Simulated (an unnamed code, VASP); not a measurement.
# ZrS2 (twisted 1T-ZrS2 monolayer on bilayer, 38.21 deg): VASP beside the unnamed code

One calculation is typed for both programs; each brings its own data sets. How far apart do they land? The cell is taken from a series of runs on this material, whose earlier steps may have relaxed, scaled, displaced or heated it; both programs get it as it stands.

Main program and level: unnamed code; plane waves, with VASP 6.6.1 beside it; r2SCAN with D3(BJ).

## Step 1: Starting point

The cell holds 63 atoms: 21 Zr and 42 S. Its edges and angles: a = 9.683 Å, b = 9.683 Å, c = 27.090 Å, α = 90.0°, β = 90.0°, γ = 120.0°. It derives from ZrS2 (1T-ZrS2). As first built, before any earlier steps moved the atoms or strained the cell (in the runner's words): 1T-ZrS2 (a = 3.66 A) under 1T-ZrS2 (a = 3.66 A), monolayer on bilayer, commensurate cell of 7 unit cells a layer, twist 38.21 deg; facing atoms 3.11, 3.22 A apart;; flat layers, displaced by a Gaussian of 0.01 A. Vacuum lies along c.

## Step 2: unnamed code: single point, r2SCAN with D3(BJ)

The unnamed code runs on its default PAW (the set named soft_2) files.

With cell and atoms fixed, the geometry can't cause a difference; cores, projectors, grids and the points listed under the comparison can.

input.yaml

```yaml
crystal:
  lattice:
    - [9.6834, 0.0, 0.0]
    - [-4.8417, 8.38607, 0.0]
    - [0.0, 0.0, 27.09]
  atoms:
    - { symbol: Zr, position: [0.9996, 0.99975, 0.27611] }
    - { symbol: S, position: [0.19008, 0.23806, 0.32941] }
    - { symbol: S, position: [0.23775, 0.04769, 0.2225] }
    - { symbol: Zr, position: [0.14263, 0.42857, 0.27599] }
    - { symbol: S, position: [0.33288, 0.66663, 0.32932] }
    - { symbol: S, position: [0.38055, 0.47599, 0.22248] }
    - { symbol: Zr, position: [0.28537, 0.85697, 0.27584] }
    - { symbol: S, position: [0.47574, 0.09509, 0.32934] }
    - { symbol: S, position: [0.52361, 0.90486, 0.22244] }
    - { symbol: Zr, position: [0.42819, 0.28544, 0.27608] }
    - { symbol: S, position: [0.61862, 0.52397, 0.32937] }
    - { symbol: S, position: [0.66611, 0.33297, 0.22249] }
    - { symbol: Zr, position: [0.57096, 0.71402, 0.2759] }
    - { symbol: S, position: [0.76131, 0.95211, 0.32935] }
    - { symbol: S, position: [0.80922, 0.76171, 0.2225] }
    - { symbol: Zr, position: [0.71417, 0.14287, 0.27602] }
    - { symbol: S, position: [0.90438, 0.38096, 0.32939] }
    - { symbol: S, position: [0.95215, 0.19038, 0.22254] }
    - { symbol: Zr, position: [0.85668, 0.57116, 0.276] }
    - { symbol: S, position: [0.04735, 0.80921, 0.32933] }
    - { symbol: S, position: [0.09483, 0.61893, 0.22239] }
    - { symbol: Zr, position: [0.19045, 0.23797, 0.49777] }
    - { symbol: S, position: [0.38046, 0.47554, 0.55123] }
    - { symbol: S, position: [0.42807, 0.28555, 0.44434] }
    - { symbol: Zr, position: [0.33341, 0.66653, 0.49806] }
    - { symbol: S, position: [0.52441, 0.90508, 0.55123] }
    - { symbol: S, position: [0.57107, 0.71431, 0.4444] }
    - { symbol: Zr, position: [0.47593, 0.0947, 0.49754] }
    - { symbol: S, position: [0.66648, 0.33336, 0.55049] }
    - { symbol: S, position: [0.71444, 0.14258, 0.44423] }
    - { symbol: Zr, position: [0.61899, 0.52387, 0.49756] }
    - { symbol: S, position: [0.80825, 0.7617, 0.55126] }
    - { symbol: S, position: [0.85761, 0.57227, 0.44436] }
    - { symbol: Zr, position: [0.76209, 0.95254, 0.4977] }
    - { symbol: S, position: [0.95294, 0.19148, 0.55117] }
    - { symbol: S, position: [9.0e-05, 0.99975, 0.44452] }
    - { symbol: Zr, position: [0.90504, 0.38108, 0.4975] }
    - { symbol: S, position: [0.09485, 0.61903, 0.55127] }
    - { symbol: S, position: [0.1433, 0.4289, 0.44433] }
    - { symbol: Zr, position: [0.04754, 0.80944, 0.49811] }
    - { symbol: S, position: [0.2386, 0.04724, 0.55129] }
    - { symbol: S, position: [0.28537, 0.85672, 0.44449] }
    - { symbol: Zr, position: [0.85716, 0.28552, 0.8353] }
    - { symbol: S, position: [0.61869, 0.09451, 0.88867] }
    - { symbol: S, position: [0.66657, 0.33306, 0.78233] }
    - { symbol: Zr, position: [0.7144, 0.57168, 0.83518] }
    - { symbol: S, position: [0.47586, 0.38121, 0.88857] }
    - { symbol: S, position: [0.5248, 0.61978, 0.78154] }
    - { symbol: Zr, position: [0.4281, 0.14257, 0.83533] }
    - { symbol: S, position: [0.18989, 0.95196, 0.88838] }
    - { symbol: S, position: [0.23866, 0.1909, 0.78148] }
    - { symbol: Zr, position: [0.5712, 0.85704, 0.83501] }
    - { symbol: S, position: [0.3329, 0.6664, 0.88833] }
    - { symbol: S, position: [0.38054, 0.9053, 0.78152] }
    - { symbol: Zr, position: [0.28581, 0.42866, 0.83489] }
    - { symbol: S, position: [0.04784, 0.23761, 0.8884] }
    - { symbol: S, position: [0.09478, 0.47491, 0.78151] }
    - { symbol: Zr, position: [0.99995, 9.0e-05, 0.83464] }
    - { symbol: S, position: [0.76222, 0.80991, 0.88842] }
    - { symbol: S, position: [0.80881, 0.04726, 0.78155] }
    - { symbol: Zr, position: [0.14279, 0.71407, 0.83469] }
    - { symbol: S, position: [0.90536, 0.52417, 0.88853] }
    - { symbol: S, position: [0.95233, 0.76143, 0.78143] }
kpoints:
  mp_grid: { grid: [3, 3, 1] }
hamiltonian:
  xc: r2scan
  dispersion: d3bj
scf:
  occupations: { method: gaussian, width: 0.05 }
output:
  forces: true
  eigenvalues: true
```

Command:

```sh
$ dft run input.yaml --threads 16 --pin off --max-ram 31232MiB --backend cpu --events-out ev --progress --plain --runs-dir out
```

Numbers of over 12 decimals in the logs are rounded to 6 here.

What it wrote:

```text
Warning: the engine holds no damping parameters fitted to this dispersion correction and functional, so the run takes those fitted to r2scan beside the three-body term, which d3bj leaves out (hamiltonian.dispersion, under Limitations)
Engine: dft, x86_64-unknown-linux-gnu
Pseudopotentials: kind: paw
Pseudopotential: Zr, paw, valence charge 12, recommended cutoff 500 eV (meta_gga), Zr.paw
Pseudopotential: S, paw, valence charge 6, recommended cutoff 500 eV (meta_gga), S.paw
Functional definition: r2SCAN
  parameter k0 = 0.174
  parameter k1 = 0.065
  parameter a1 = 4.9479
  exchange = r2scan_x(k0 = k0, k1 = k1, a1 = a1)
  correlation = r2scan_c
Crystal: 63 atoms, lattice volume = 2199.862 Å³
Basis set: ecut = 500 eV, 55929 PW (Γ), exchange–correlation on 288×288×800 points (64 copies of the dense FFT grid, shifted against one another)
Bands: 315, of which v1, the nominal top of the filled ones, is band 252 counted from 1 (251 counted from 0)
Symmetry: 1 space group operations
Space group: P1 (ITA 1), of the structure as read, at distance tolerance 1.3e-4 Å
k-points: 5 of 9 (time reversal used)
Non-local potential: Zr, projectors of the file, l = 0: 3, l = 1: 2, l = 2: 2, l = 3: 2
Non-local potential: S, projectors of the file, l = 0: 2, l = 1: 2, l = 2: 2
PAW form: soft (Blöchl's): semilocal exchange-correlation on the pseudo side does not see the compensation charge
PAW frozen core: Zr, regenerated for the run's functional (the file was generated under x = pbe(κ = 0.804, μ = 0.219515), c = pbe(β = 0.066725))
PAW frozen core: S, regenerated for the run's functional (the file was generated under x = pbe(κ = 0.804, μ = 0.219515), c = pbe(β = 0.066725))
PAW one-centre angular grid: Zr, 590 points (default); XC on 160 Gauss nodes
PAW one-centre angular grid: S, 302 points (default); XC on 160 Gauss nodes
Initial density: superposition of atomic densities (neutral atoms: chi_scale 0, normalization atom), corrected by the library's trained network
Initial wavefunctions: pseudopotential atomic-orbital guess
Functional: x = r2scan, c = r2scan; τ floored in thin density (d = 2e-4 eV/Å³)
SCF iter   1: F=—  HF=-126259.351029 eV  |F-HF|=—  |Δ(HF+E_count)|=         —  Δρ=6.07e-3  dr2=1.86e0  dr2_τ=7.55e-1  ethr=1.77e-3  ⟨swp⟩=7.0  Hψ=6764  notcnv=0  defer=42
preconditioner: auto → Resta (q_TF=auto, 2.134 Å⁻¹)  ε∞=4.4  [insulator: Δε(μ)=1.537 eV  Ē_g=7.892 eV  σ=0.050 eV  W_gap=1.00  n_scr=372 (ndim 8)  ℏωp=14.5 eV  f_vac=0.342  D(μ)=0.00/eV (n_scr^D=0)  ε∞_Penn≈4.4  vacuum switching on, ρ_ref=4.5e-3 e/Å³]
SCF iter   2: F=—  HF=-126259.773468 eV  |F-HF|=—  |Δ(HF+E_count)|=   4.22e-1  Δρ=2.76e-3  dr2=1.46e-1  dr2_τ=3.56e-2  ethr=3.69e-4  ⟨swp⟩=4.0  Hψ=3066  notcnv=0  defer=261
SCF iter   3: F=—  HF=-126259.779442 eV  |F-HF|=—  |Δ(HF+E_count)|=   5.97e-3  Δρ=1.12e-3  dr2=2.68e-2  dr2_τ=1.14e-3  ethr=2.89e-5  ⟨swp⟩=2.0  Hψ=1882  notcnv=0  defer=146
automatic band count: iteration 3 solves 292 bands in place of 315: the levels show a gap, and the empty bands left out lie too high to hold charge; the band table lists the bands solved (type scf.n_extra_bands for more)
SCF iter   4: F=—  HF=-126259.783522 eV  |F-HF|=—  |Δ(HF+E_count)|=   4.08e-3  Δρ=2.22e-4  dr2=4.36e-3  dr2_τ=1.48e-4  ethr=5.33e-6  ⟨swp⟩=2.0  Hψ=1923  notcnv=0  defer=146
SCF iter   5: F=—  HF=-126259.784007 eV  |F-HF|=—  |Δ(HF+E_count)|=   4.85e-4  Δρ=9.99e-5  dr2=8.87e-4  dr2_τ=2.18e-5  ethr=8.65e-7  ⟨swp⟩=2.0  Hψ=2133  notcnv=0  defer=146
SCF iter   6: F=—  HF=-126259.784679 eV  |F-HF|=—  |Δ(HF+E_count)|=   6.71e-4  Δρ=4.02e-5  dr2=1.18e-4  dr2_τ=2.55e-6  ethr=1.76e-7  ⟨swp⟩=2.0  Hψ=1961  notcnv=0  defer=146
SCF iter   7: F=—  HF=-126259.784857 eV  |F-HF|=—  |Δ(HF+E_count)|=   1.79e-4  Δρ=1.02e-5  dr2=5.41e-6  dr2_τ=1.94e-7  ethr=2.34e-8  ⟨swp⟩=2.0  Hψ=2148  notcnv=0  defer=146
SCF iter   8: F=—  HF=-126259.785064 eV  |F-HF|=—  |Δ(HF+E_count)|=   2.06e-4  Δρ=3.90e-6  dr2=1.10e-6  dr2_τ=5.24e-8  ethr=1.07e-9  ⟨swp⟩=2.8  Hψ=2192  notcnv=0  defer=146
SCF iter   9: F=—  HF=-126259.785064 eV  |F-HF|=—  |Δ(HF+E_count)|=   2.61e-7  Δρ=1.49e-6  dr2=1.31e-7  dr2_τ=7.32e-9  ethr=2.18e-10  ⟨swp⟩=2.0  Hψ=2057  notcnv=0  defer=146
SCF iter  10: F=-126259.785064 eV  HF=-126259.785064 eV  |F-HF|=3.78e-9  |Δ(HF+E_count)|=   3.15e-8  Δρ=4.79e-7  dr2=1.55e-8  dr2_τ=4.42e-10  ethr=1.98e-11  ⟨swp⟩=12.2  Hψ=6361  notcnv=0
SCF 1 converged in 10 iterations: F = -126259.785064 eV  dr2 = 1.55e-8
  greatest PAW one-centre occupation: 0.989 electrons in one spin orbital (limit 2), on the Zr atom at site 48 (counted from 0), in its partial waves of l = 1
SCF converged after 10 iterations
Free energy (F): -126259.785064 eV
Harris-Foulkes:  -126259.785064 eV  (|F-HF|=3.78e-9)
Internal energy: -126259.785064 eV  (E = F + TS)
E sigma→0 (E₀):  -126259.785064 eV
Fermi energy:    2.733751 eV
--- Per-component energies (eV) ---
[...]
k-point 1: bands = [... 248 lower, 1.5798, 1.5909, 1.6670, 1.8167, 3.4582, 3.5594, 3.5849, 3.6715, ... 36 higher]
  k-point 2: bands = [... 248 lower, 1.5804, 1.5908, 1.6682, 1.8168, 3.4586, 3.5582, 3.5843, 3.6716, ... 36 higher]
  k-point 4: bands = [... 248 lower, 1.5802, 1.5906, 1.6675, 1.8168, 3.4597, 3.5585, 3.5845, 3.6720, ... 36 higher]
```

It took 71 s on 16 threads of AMD EPYC 7R43 (Zen 3), shared host; peak memory 20 GiB.

In the SCF lines HF is the Harris–Foulkes energy and dr2 the Hartree energy of the density residual, in eV; the loop may stop once dr2 is under the threshold and the program's other checks hold. Hψ counts applications of the Hamiltonian.

## Step 3: VASP: single point, r2SCAN with D3(BJ)

The same cell, functional, mesh and smearing now go to VASP, with its own data sets.

Lines of VASP's logs that name or quote its potential files are left out.

INCAR

```
SYSTEM = ZrS2
PREC = Accurate
ENCUT = 440
EDIFF = 1E-06
NELM = 120
ISMEAR = 0
SIGMA = 0.05
LREAL = Auto
ALGO = Normal
METAGGA = R2SCAN
IVDW = 12
VDW_S6 = 1
VDW_S8 = 0.78981345
VDW_A1 = 0.49484001
VDW_A2 = 5.73083694
LASPH = .TRUE.
NBANDS = 296
LORBIT = 11
LWAVE = .FALSE.
LCHARG = .FALSE.
ISIF = 2
GGA_COMPAT = .FALSE.
EFERMI = MIDGAP
LMIXTAU = .TRUE.
```

POSCAR

```
ZrS2
1.0
    9.6834000000      0.0000000000      0.0000000000
   -4.8417000000      8.3860700000      0.0000000000
    0.0000000000      0.0000000000     27.0900000000
Zr S
21 42
Direct
    0.9996000000      0.9997500000      0.2761100000
    0.1426300000      0.4285700000      0.2759900000
    0.2853700000      0.8569700000      0.2758400000
    0.4281900000      0.2854400000      0.2760800000
    0.5709600000      0.7140200000      0.2759000000
    0.7141700000      0.1428700000      0.2760200000
    0.8566800000      0.5711600000      0.2760000000
    0.1904500000      0.2379700000      0.4977700000
    0.3334100000      0.6665300000      0.4980600000
    0.4759300000      0.0947000000      0.4975400000
    0.6189900000      0.5238700000      0.4975600000
    0.7620900000      0.9525400000      0.4977000000
    0.9050400000      0.3810800000      0.4975000000
    0.0475400000      0.8094400000      0.4981100000
    0.8571600000      0.2855200000      0.8353000000
    0.7144000000      0.5716800000      0.8351800000
    0.4281000000      0.1425700000      0.8353300000
    0.5712000000      0.8570400000      0.8350100000
    0.2858100000      0.4286600000      0.8348900000
    0.9999500000      0.0000900000      0.8346400000
    0.1427900000      0.7140700000      0.8346900000
    0.1900800000      0.2380600000      0.3294100000
    0.2377500000      0.0476900000      0.2225000000
    0.3328800000      0.6666300000      0.3293200000
    0.3805500000      0.4759900000      0.2224800000
    0.4757400000      0.0950900000      0.3293400000
    0.5236100000      0.9048600000      0.2224400000
    0.6186200000      0.5239700000      0.3293700000
    0.6661100000      0.3329700000      0.2224900000
    0.7613100000      0.9521100000      0.3293500000
    0.8092200000      0.7617100000      0.2225000000
    0.9043800000      0.3809600000      0.3293900000
    0.9521500000      0.1903800000      0.2225400000
    0.0473500000      0.8092100000      0.3293300000
    0.0948300000      0.6189300000      0.2223900000
    0.3804600000      0.4755400000      0.5512300000
    0.4280700000      0.2855500000      0.4443400000
    0.5244100000      0.9050800000      0.5512300000
    0.5710700000      0.7143100000      0.4444000000
    0.6664800000      0.3333600000      0.5504900000
    0.7144400000      0.1425800000      0.4442300000
    0.8082500000      0.7617000000      0.5512600000
    0.8576100000      0.5722700000      0.4443600000
    0.9529400000      0.1914800000      0.5511700000
    0.0000900000      0.9997500000      0.4445200000
    0.0948500000      0.6190300000      0.5512700000
    0.1433000000      0.4289000000      0.4443300000
    0.2386000000      0.0472400000      0.5512900000
    0.2853700000      0.8567200000      0.4444900000
    0.6186900000      0.0945100000      0.8886700000
    0.6665700000      0.3330600000      0.7823300000
    0.4758600000      0.3812100000      0.8885700000
    0.5248000000      0.6197800000      0.7815400000
    0.1898900000      0.9519600000      0.8883800000
    0.2386600000      0.1909000000      0.7814800000
    0.3329000000      0.6664000000      0.8883300000
    0.3805400000      0.9053000000      0.7815200000
    0.0478400000      0.2376100000      0.8884000000
    0.0947800000      0.4749100000      0.7815100000
    0.7622200000      0.8099100000      0.8884200000
    0.8088100000      0.0472600000      0.7815500000
    0.9053600000      0.5241700000      0.8885300000
    0.9523300000      0.7614300000      0.7814300000
```

KPOINTS

```
Automatic mesh
0
Gamma
3 3 1
0 0 0
```

The projector-augmented-wave data sets are Zr_sv and S (PBE family, release 64).

Command:

```sh
$ export OMP_NUM_THREADS=3
$ mpirun -np 1 vasp_std
```

What it wrote:

```text
[banner, memory and clock lines left out]
running    1 mpi-ranks, on    1 nodes
[...]
Offloading initialized ...    1 GPUs detected
[...]
|                                                                             |
|               ----> ADVICE to this user running VASP <----                  |
|                                                                             |
|     You enforced a specific xc type in the INCAR file but a different       |
|     [... a line on the potential file left out ...]
|     I HOPE YOU KNOW WHAT YOU ARE DOING!                                     |
|                                                                             |

 LDA part: xc-table for (None), standard interpolation
 POSCAR, INCAR and KPOINTS ok, starting setup
[...]
entering main loop
       N       E                     dE             d eps       ncg     rms          rms(c)
DAV:   1     0.402304076399E+04    0.40230E+04   -0.21793E+05  3192   0.134E+03
DAV:   2    -0.563130953937E+03   -0.45862E+04   -0.44581E+04  3616   0.372E+02
DAV:   3    -0.106341376125E+04   -0.50028E+03   -0.49327E+03  3704   0.107E+02
DAV:   4    -0.113044098194E+04   -0.67027E+02   -0.66813E+02  5504   0.330E+01
[...]
DAV:  23    -0.926486104768E+03   -0.23528E-04   -0.23376E-06  2432   0.284E-03    0.306E-03
DAV:  24    -0.926486132492E+03   -0.27725E-04   -0.79924E-06  2624   0.396E-03    0.632E-03
DAV:  25    -0.926486132401E+03    0.91502E-07   -0.46339E-07  1864   0.144E-03
   1 F= -.93428097E+03 E0= -.93428097E+03  d E =-.411023E-92
```

Parts of OUTCAR (step 3):

```text
 Edisp (eV)   -7.79484

  Total       6.43299     6.49579    -1.58044    -0.04329    -0.00351     0.16257
  in kB       4.68520     4.73094    -1.15105    -0.03153    -0.00255     0.11840
  external pressure =        2.76 kB  Pullay stress =        0.00 kB

 POSITION                                       TOTAL-FORCE (eV/Angst)
 -----------------------------------------------------------------------------------
      4.83904      8.38397      7.47982         0.001177      0.004792     -0.024235
     -0.69386      3.59402      7.47657        -0.000301     -0.002823     -0.017995
     -1.38584      7.18661      7.47251         0.003214      0.005146     -0.013578
      2.76432      2.39372      7.47901         0.000340      0.007470     -0.020504
      2.07176      5.98782      7.47413         0.000364      0.011152     -0.016977
      6.22386      1.19812      7.47738        -0.008364     -0.009337     -0.019467
      5.53019      4.78979      7.47684         0.000194      0.006454     -0.025646
      0.69202      1.99563     13.48459        -0.002507     -0.005275      0.000934
      0.00140      5.58957     13.49245        -0.002498      0.007958     -0.014207
      4.15011      0.79416     13.47836         0.003631      0.013458     -0.009614
      3.45751      4.39321     13.47890        -0.005902     -0.003521     -0.006497
      2.76771      7.98807     13.48269        -0.001642      0.001117      0.006878
      6.91879      3.19576     13.47728        -0.012062     -0.004754     -0.011644
     -3.45872      6.78802     13.49380        -0.011578      0.009434     -0.011105
[...]
-----------------------------------------------------------------------------------
    total drift:                                0.017955      0.009162     -0.044469

  FREE ENERGIE OF THE ION-ELECTRON SYSTEM (eV)
  ---------------------------------------------------
  free  energy   TOTEN  =      -934.2809689041 eV

  energy  without entropy=     -934.2809689041  energy(sigma->0) =     -934.28096890

[... 1 further part left out ...]
```

## Step 4: Differences

Known differences besides the potentials themselves: VASP keeps PBE cores, the unnamed code makes them for the functional; the cutoff is 500 eV in the unnamed code and 440 eV in VASP (PREC = Accurate, projectors in real space). Total energies have different zeros and are not compared.

Compared:

| quantity | unnamed code | VASP | difference |
| --- | --- | --- | --- |
| gap on the k mesh (eV) | 1.448 | 1.445 | +0.003 |

The largest component of a force difference here is 10 meV/Å. A gap on the mesh is an upper bound, since the band edges may lie between its points. Where the cell holds vacuum, a pressure given here is an average over it and none of the material.

## Step 5: Outcome

| Quantity | Value |
| --- | --- |
| difference in gap on the k mesh (single point, r2SCAN with D3(BJ)) | 0.0025 eV |

The difference in gap on the k mesh is 0.0025 eV (single point, r2SCAN with D3(BJ)), within the 0.08 eV picked in this series as the mark of a large difference. How closely two codes agree says nothing of how well the functional describes the real material.

[Lines on the potential files, build, host, timing and source positions are cut from VASP's logs without a mark.]

[Logs are printed without paths, hosts, clocks, repeated set-up lines and the standing remarks that a program may print on its own settings, such as how far it seeks lower states.]

[Hosts, paths, dates, database ids (printed as entryN), source tags and the programs' standing remarks are cut or masked in the printed files.]

[VASP runs that did not converge can be left out without a line of their own.]
